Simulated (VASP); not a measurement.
Level of theory: r2SCAN meta-GGA, VASP's PBE PAW potentials (set 64) (plane waves; VASP).

Gaps are without spin-orbit coupling.

```yaml
volume_per_atom: 7.80 Å³/atom
band gap (over mesh and band path): 6.49 eV
smallest direct gap (over mesh and band path): 6.49 eV
```

**Question.** Which relaxed crystal gives these values?
(A) CsPbBr3, Pm-3m (221)
(B) ZrO2, Fm-3m (225)
(C) ZrS2, P-3m1 (164)
(D) SiO2, P4_2/mnm (136)

**Answer.** D, SiO2, P4_2/mnm (136)
